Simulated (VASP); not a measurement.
# GdAl2: structure and properties in VASP, part 5 of 15

What structure does GdAl2 take at this level, and what are its properties? The start is a computed cell from the Materials Project.

VASP 6.6.1, plane waves and PAW; the level of theory is named at each step.

So far, largest spin moment in the PAW sphere (μB): step 2 (magnetic order: ferromagnetic) 7.05; step 3 (magnetic order: antiferromagnetic within the cell) 6.96.

### Step 4. Magnetic order: antiferromagnetic, q = (0, 0, 1/2)

Level of this step: r2SCAN with rVV10, DFT+U (Gd f 5 eV), spin-polarised from an antiferromagnetic start; plane waves and PAW (Gd, Al) (VASP).

System of this step: GdAl2. The structure is cubic, space group Fd-3m (No. 227). Conventional cell: a = 7.884 Å, b = 7.884 Å, c = 7.884 Å, α = 90.00°, β = 90.00°, γ = 90.00°. Nearest to Gd lie 12 Al at 3.27 Å and 4 Gd at 3.41 Å. Nearest to Al lie 6 Al at 2.79 Å and 6 Gd at 3.27 Å. Al has 6 Al at 2.79 Å and 6 Gd at 3.27 Å nearest. Farther neighbours are not listed.

Next, a pattern with opposite moments, which needs a doubled cell; q is given in the reciprocal vectors of the primitive cell.

Contents of INCAR:

```
SYSTEM = GdAl2
PREC = Accurate
ENCUT = 450
EDIFF = 1E-06
NELM = 150
ISMEAR = 1
SIGMA = 0.2
LREAL = .FALSE.
ALGO = Normal
METAGGA = R2SCAN
LUSE_VDW = .TRUE.
IVDW_NL = 2
BPARAM = 11.95
CPARAM = 0.0093
LASPH = .TRUE.
NBANDS = 66
ISPIN = 2
MAGMOM = 7 -7 7 -7 0 0 0 0 0 0 0 0
LDAU = .TRUE.
LDAUTYPE = 2
LDAUL = 3 -1
LDAUU = 5 0
LDAUJ = 0 0
LDAUPRINT = 1
LMAXMIX = 6
AMIX = 0.2
BMIX = 1E-04
AMIX_MAG = 0.8
BMIX_MAG = 1E-04
LORBIT = 11
LWAVE = .FALSE.
LCHARG = .FALSE.
KPAR = 8
ISIF = 2
```

Contents of POSCAR:

```
GdAl2
1.0
    0.0000000000      3.9421939115      3.9421939115
    3.9421939115      0.0000000000      3.9421939115
    7.8843878230      7.8843878230      0.0000000000
Gd Al
4 8
Direct
    0.5000000000      0.5000000000      0.2500000000
    0.5000000000      0.5000000000      0.7500000000
    0.7500000000      0.7500000000      0.3750000000
    0.7500000000      0.7500000000      0.8750000000
    0.1250000000      0.1250000000      0.0625000000
    0.1250000000      0.1250000000      0.5625000000
    0.6250000000      0.1250000000      0.0625000000
    0.6250000000      0.1250000000      0.5625000000
    0.1250000000      0.6250000000      0.0625000000
    0.1250000000      0.6250000000      0.5625000000
    0.1250000000      0.1250000000      0.3125000000
    0.1250000000      0.1250000000      0.8125000000
```

Contents of KPOINTS:

```
Automatic mesh
0
Gamma
5 5 5
0 0 0
```

The projector-augmented-wave data sets are Gd and Al (PBE family, release 64).

On the command line:

```sh
$ mpirun -np 8 vasp_std
```

What it wrote:

```text
[banner, memory and clock lines left out]
running    8 mpi-ranks, on    1 nodes
 distrk:  each k-point on    1 cores,    8 groups
 distr:  one band on    1 cores,    1 groups

 POSCAR found type information on POSCAR GdAl
 POSCAR found :  2 types and      12 ions
 [... a notice as in an earlier step ...]

 [... a notice as in an earlier step ...]

 [... a notice as in an earlier step ...]

 LDA part: xc-table for (None), standard interpolation
 POSCAR, INCAR and KPOINTS ok, starting setup
 FFT: planning ... GRIDC
 FFT: planning ... GRID_SOFT
 FFT: planning ... GRID
 WAVECAR not read
 entering main loop
       N       E                     dE             d eps       ncg     rms          rms(c)
Total rVV10 correction in eV:      2.4892387   116.2775799
Total rVV10 correction in eV:      2.4892387   116.2775799
Total rVV10 correction in eV:      2.4892387   116.2775799
Total rVV10 correction in eV:      2.4892387   116.2775799
Total rVV10 correction in eV:      2.4892387   116.2775799
Total rVV10 correction in eV:      2.4892387   116.2775799
Total rVV10 correction in eV:      2.4892387   116.2775799
Total rVV10 correction in eV:      2.4892387   116.2775799
DAV:   1     0.105736238967E+04    0.10574E+04   -0.22539E+04  7044   0.552E+03
DAV:   2     0.237705424895E+03   -0.81966E+03   -0.71827E+03  8370   0.119E+03
DAV:   3    -0.128491326349E+03   -0.36620E+03   -0.34917E+03  7728   0.429E+02
DAV:   4    -0.201156282911E+03   -0.72665E+02   -0.70709E+02  8852   0.205E+02
DAV:   5    -0.214844935884E+03   -0.13689E+02   -0.13361E+02  9936   0.952E+01    0.330E+02
Total rVV10 correction in eV:      2.4544322   116.2775839
Total rVV10 correction in eV:      2.4544322   116.2775839
Total rVV10 correction in eV:      2.4544322   116.2775839
Total rVV10 correction in eV:      2.4544322   116.2775839
Total rVV10 correction in eV:      2.4544322   116.2775839
Total rVV10 correction in eV:      2.4544322   116.2775839
Total rVV10 correction in eV:      2.4544322   116.2775839
Total rVV10 correction in eV:      2.4544322   116.2775839
DAV:   6    -0.213197515540E+03    0.16474E+01   -0.50497E+01  7680   0.270E+02    0.345E+02
Total rVV10 correction in eV:      2.4572797   116.2775841
Total rVV10 correction in eV:      2.4572797   116.2775841
Total rVV10 correction in eV:      2.4572797   116.2775841
Total rVV10 correction in eV:      2.4572797   116.2775841
Total rVV10 correction in eV:      2.4572797   116.2775841
Total rVV10 correction in eV:      2.4572797   116.2775841
Total rVV10 correction in eV:      2.4572797   116.2775841
Total rVV10 correction in eV:      2.4572797   116.2775841
DAV:   7    -0.214858958857E+03   -0.16614E+01   -0.34706E+01  9964   0.399E+01    0.208E+02
Total rVV10 correction in eV:      2.4556555   116.2775840
Total rVV10 correction in eV:      2.4556555   116.2775840
Total rVV10 correction in eV:      2.4556555   116.2775840
Total rVV10 correction in eV:      2.4556555   116.2775840
Total rVV10 correction in eV:      2.4556555   116.2775840
Total rVV10 correction in eV:      2.4556555   116.2775840
Total rVV10 correction in eV:      2.4556555   116.2775840
Total rVV10 correction in eV:      2.4556555   116.2775840
DAV:   8    -0.219860148540E+03   -0.50012E+01   -0.11527E+01 10014   0.285E+01    0.160E+02
Total rVV10 correction in eV:      2.4503403   116.2787246
Total rVV10 correction in eV:      2.4503403   116.2787246
Total rVV10 correction in eV:      2.4503403   116.2787246
Total rVV10 correction in eV:      2.4503403   116.2787246
Total rVV10 correction in eV:      2.4503403   116.2787246
Total rVV10 correction in eV:      2.4503403   116.2787246
Total rVV10 correction in eV:      2.4503403   116.2787246
Total rVV10 correction in eV:      2.4503403   116.2787246
DAV:   9    -0.220938606278E+03   -0.10785E+01   -0.43640E+00  8480   0.299E+01    0.198E+02
Total rVV10 correction in eV:      2.4545038   116.2842962
Total rVV10 correction in eV:      2.4545038   116.2842962
Total rVV10 correction in eV:      2.4545038   116.2842962
Total rVV10 correction in eV:      2.4545038   116.2842962
Total rVV10 correction in eV:      2.4545038   116.2842962
Total rVV10 correction in eV:      2.4545038   116.2842962
Total rVV10 correction in eV:      2.4545038   116.2842962
Total rVV10 correction in eV:      2.4545038   116.2842962
DAV:  10    -0.221077444257E+03   -0.13884E+00   -0.33831E+00  9984   0.159E+01    0.226E+02
Total rVV10 correction in eV:      2.4569412   116.2775839
Total rVV10 correction in eV:      2.4569412   116.2775839
Total rVV10 correction in eV:      2.4569412   116.2775839
Total rVV10 correction in eV:      2.4569412   116.2775839
Total rVV10 correction in eV:      2.4569412   116.2775839
Total rVV10 correction in eV:      2.4569412   116.2775839
Total rVV10 correction in eV:      2.4569412   116.2775839
Total rVV10 correction in eV:      2.4569412   116.2775839
DAV:  11    -0.221398661335E+03   -0.32122E+00   -0.14254E+00  9680   0.113E+01    0.240E+02
Total rVV10 correction in eV:      2.4576384   116.2775838
Total rVV10 correction in eV:      2.4576384   116.2775838
Total rVV10 correction in eV:      2.4576384   116.2775838
Total rVV10 correction in eV:      2.4576384   116.2775838
Total rVV10 correction in eV:      2.4576384   116.2775838
Total rVV10 correction in eV:      2.4576384   116.2775838
Total rVV10 correction in eV:      2.4576384   116.2775838
Total rVV10 correction in eV:      2.4576384   116.2775838
DAV:  12    -0.221473039232E+03   -0.74378E-01   -0.45853E-01  9824   0.501E+00    0.251E+02
Total rVV10 correction in eV:      2.4601572   116.2775838
Total rVV10 correction in eV:      2.4601572   116.2775838
Total rVV10 correction in eV:      2.4601572   116.2775838
Total rVV10 correction in eV:      2.4601572   116.2775838
Total rVV10 correction in eV:      2.4601572   116.2775838
Total rVV10 correction in eV:      2.4601572   116.2775838
Total rVV10 correction in eV:      2.4601572   116.2775838
Total rVV10 correction in eV:      2.4601572   116.2775838
DAV:  13    -0.221487859390E+03   -0.14820E-01   -0.17047E-01  9680   0.260E+00    0.298E+02
Total rVV10 correction in eV:      2.4565947   116.2775838
Total rVV10 correction in eV:      2.4565947   116.2775838
Total rVV10 correction in eV:      2.4565947   116.2775838
Total rVV10 correction in eV:      2.4565947   116.2775838
Total rVV10 correction in eV:      2.4565947   116.2775838
Total rVV10 correction in eV:      2.4565947   116.2775838
Total rVV10 correction in eV:      2.4565947   116.2775838
Total rVV10 correction in eV:      2.4565947   116.2775838
DAV:  14    -0.221487677049E+03    0.18234E-03   -0.73267E-02  9664   0.220E+00    0.225E+02
Total rVV10 correction in eV:      2.4528986   116.2775838
[...]
Total rVV10 correction in eV:      2.4461178   116.2775838
Total rVV10 correction in eV:      2.4461178   116.2775838
Total rVV10 correction in eV:      2.4461178   116.2775838
Total rVV10 correction in eV:      2.4461178   116.2775838
Total rVV10 correction in eV:      2.4461178   116.2775838
Total rVV10 correction in eV:      2.4461178   116.2775838
DAV:  17    -0.221487590540E+03   -0.55929E-02   -0.47606E-02  9636   0.162E+00    0.374E+01
Total rVV10 correction in eV:      2.4446640   116.2775838
Total rVV10 correction in eV:      2.4446640   116.2775838
Total rVV10 correction in eV:      2.4446640   116.2775838
Total rVV10 correction in eV:      2.4446640   116.2775838
Total rVV10 correction in eV:      2.4446640   116.2775838
Total rVV10 correction in eV:      2.4446640   116.2775838
Total rVV10 correction in eV:      2.4446640   116.2775838
Total rVV10 correction in eV:      2.4446640   116.2775838
DAV:  18    -0.221490561107E+03   -0.29706E-02   -0.21991E-02  9824   0.758E-01    0.436E+00
Total rVV10 correction in eV:      2.4446013   116.2775837
Total rVV10 correction in eV:      2.4446013   116.2775837
Total rVV10 correction in eV:      2.4446013   116.2775837
Total rVV10 correction in eV:      2.4446013   116.2775837
Total rVV10 correction in eV:      2.4446013   116.2775837
Total rVV10 correction in eV:      2.4446013   116.2775837
Total rVV10 correction in eV:      2.4446013   116.2775837
Total rVV10 correction in eV:      2.4446013   116.2775837
DAV:  19    -0.221491348532E+03   -0.78742E-03   -0.66326E-03  9880   0.527E-01    0.237E+00
Total rVV10 correction in eV:      2.4448668   116.2775837
Total rVV10 correction in eV:      2.4448668   116.2775837
Total rVV10 correction in eV:      2.4448668   116.2775837
Total rVV10 correction in eV:      2.4448668   116.2775837
Total rVV10 correction in eV:      2.4448668   116.2775837
Total rVV10 correction in eV:      2.4448668   116.2775837
Total rVV10 correction in eV:      2.4448668   116.2775837
Total rVV10 correction in eV:      2.4448668   116.2775837
DAV:  20    -0.221491619273E+03   -0.27074E-03   -0.22828E-03  9824   0.330E-01    0.853E-01
Total rVV10 correction in eV:      2.4451008   116.2775837
Total rVV10 correction in eV:      2.4451008   116.2775837
Total rVV10 correction in eV:      2.4451008   116.2775837
Total rVV10 correction in eV:      2.4451008   116.2775837
Total rVV10 correction in eV:      2.4451008   116.2775837
Total rVV10 correction in eV:      2.4451008   116.2775837
Total rVV10 correction in eV:      2.4451008   116.2775837
Total rVV10 correction in eV:      2.4451008   116.2775837
DAV:  21    -0.221491700943E+03   -0.81670E-04   -0.10159E-03  9904   0.246E-01    0.614E-01
Total rVV10 correction in eV:      2.4451968   116.2775837
Total rVV10 correction in eV:      2.4451968   116.2775837
Total rVV10 correction in eV:      2.4451968   116.2775837
Total rVV10 correction in eV:      2.4451968   116.2775837
Total rVV10 correction in eV:      2.4451968   116.2775837
Total rVV10 correction in eV:      2.4451968   116.2775837
Total rVV10 correction in eV:      2.4451968   116.2775837
Total rVV10 correction in eV:      2.4451968   116.2775837
DAV:  22    -0.221491731597E+03   -0.30654E-04   -0.50379E-04  9776   0.129E-01    0.180E+00
Total rVV10 correction in eV:      2.4451501   116.2775837
Total rVV10 correction in eV:      2.4451501   116.2775837
Total rVV10 correction in eV:      2.4451501   116.2775837
Total rVV10 correction in eV:      2.4451501   116.2775837
Total rVV10 correction in eV:      2.4451501   116.2775837
Total rVV10 correction in eV:      2.4451501   116.2775837
Total rVV10 correction in eV:      2.4451501   116.2775837
Total rVV10 correction in eV:      2.4451501   116.2775837
DAV:  23    -0.221491760045E+03   -0.28448E-04   -0.28850E-04  9880   0.114E-01    0.159E-01
Total rVV10 correction in eV:      2.4451614   116.2775837
Total rVV10 correction in eV:      2.4451614   116.2775837
Total rVV10 correction in eV:      2.4451614   116.2775837
Total rVV10 correction in eV:      2.4451614   116.2775837
Total rVV10 correction in eV:      2.4451614   116.2775837
Total rVV10 correction in eV:      2.4451614   116.2775837
Total rVV10 correction in eV:      2.4451614   116.2775837
Total rVV10 correction in eV:      2.4451614   116.2775837
DAV:  24    -0.221491777866E+03   -0.17820E-04   -0.13949E-04  9816   0.663E-02    0.103E-01
Total rVV10 correction in eV:      2.4451564   116.2775837
Total rVV10 correction in eV:      2.4451564   116.2775837
Total rVV10 correction in eV:      2.4451564   116.2775837
Total rVV10 correction in eV:      2.4451564   116.2775837
Total rVV10 correction in eV:      2.4451564   116.2775837
Total rVV10 correction in eV:      2.4451564   116.2775837
Total rVV10 correction in eV:      2.4451564   116.2775837
Total rVV10 correction in eV:      2.4451564   116.2775837
DAV:  25    -0.221491787931E+03   -0.10065E-04   -0.82930E-05  9824   0.556E-02    0.864E-02
Total rVV10 correction in eV:      2.4451464   116.2775837
Total rVV10 correction in eV:      2.4451464   116.2775837
Total rVV10 correction in eV:      2.4451464   116.2775837
Total rVV10 correction in eV:      2.4451464   116.2775837
Total rVV10 correction in eV:      2.4451464   116.2775837
Total rVV10 correction in eV:      2.4451464   116.2775837
Total rVV10 correction in eV:      2.4451464   116.2775837
Total rVV10 correction in eV:      2.4451464   116.2775837
DAV:  26    -0.221491792289E+03   -0.43585E-05   -0.44939E-05  8968   0.366E-02    0.401E-02
Total rVV10 correction in eV:      2.4451462   116.2775837
Total rVV10 correction in eV:      2.4451462   116.2775837
Total rVV10 correction in eV:      2.4451462   116.2775837
Total rVV10 correction in eV:      2.4451462   116.2775837
Total rVV10 correction in eV:      2.4451462   116.2775837
Total rVV10 correction in eV:      2.4451462   116.2775837
Total rVV10 correction in eV:      2.4451462   116.2775837
Total rVV10 correction in eV:      2.4451462   116.2775837
DAV:  27    -0.221491794793E+03   -0.25038E-05   -0.27863E-05  8096   0.351E-02    0.333E-02
Total rVV10 correction in eV:      2.4451395   116.2775837
Total rVV10 correction in eV:      2.4451395   116.2775837
Total rVV10 correction in eV:      2.4451395   116.2775837
Total rVV10 correction in eV:      2.4451395   116.2775837
Total rVV10 correction in eV:      2.4451395   116.2775837
Total rVV10 correction in eV:      2.4451395   116.2775837
Total rVV10 correction in eV:      2.4451395   116.2775837
Total rVV10 correction in eV:      2.4451395   116.2775837
DAV:  28    -0.221491796649E+03   -0.18563E-05   -0.15513E-05  6784   0.263E-02    0.590E-02
Total rVV10 correction in eV:      2.4451376   116.2775837
Total rVV10 correction in eV:      2.4451376   116.2775837
Total rVV10 correction in eV:      2.4451376   116.2775837
Total rVV10 correction in eV:      2.4451376   116.2775837
Total rVV10 correction in eV:      2.4451376   116.2775837
Total rVV10 correction in eV:      2.4451376   116.2775837
Total rVV10 correction in eV:      2.4451376   116.2775837
Total rVV10 correction in eV:      2.4451376   116.2775837
DAV:  29    -0.221491796964E+03   -0.31464E-06   -0.87705E-06  5208   0.256E-02
Total rVV10 correction in eV:      2.4451375   116.2775837
Total rVV10 correction in eV:      2.4451375   116.2775837
Total rVV10 correction in eV:      2.4451375   116.2775837
Total rVV10 correction in eV:      2.4451375   116.2775837
Total rVV10 correction in eV:      2.4451375   116.2775837
Total rVV10 correction in eV:      2.4451375   116.2775837
Total rVV10 correction in eV:      2.4451375   116.2775837
Total rVV10 correction in eV:      2.4451375   116.2775837
Total rVV10 correction in eV:      2.4451338   116.2775837
Total rVV10 correction in eV:      2.4451338   116.2775837
Total rVV10 correction in eV:      2.4451338   116.2775837
Total rVV10 correction in eV:      2.4451338   116.2775837
Total rVV10 correction in eV:      2.4451338   116.2775837
Total rVV10 correction in eV:      2.4451338   116.2775837
Total rVV10 correction in eV:      2.4451338   116.2775837
Total rVV10 correction in eV:      2.4451338   116.2775837
   1 F= -.22149180E+03 E0= -.22148894E+03  d E =-.858193E-02  mag=     0.0000
```

Run time: 12 min. Hardware: 8 MPI ranks of Intel Xeon 6975P-C (Granite Rapids), shared host; peak memory 9.7 GiB; 1.6 h of CPU time.

(Continued in part 6 of 15.)

[Lines on the potential files, build, host, timing and source positions are cut from VASP's logs without a mark.]

[Logs are printed without paths, hosts, clocks, repeated set-up lines and the standing remarks that a program may print on its own settings, such as how far it seeks lower states.]

[Hosts, paths, dates, database ids (printed as entryN), source tags and the programs' standing remarks are cut or masked in the printed files.]

[A measured line is paired with the nearest computed mode of its activity, which favours agreement.]

[In band tables of VASP the shares of atoms and orbitals are scaled to a sum of 1 inside the atoms' spheres.]
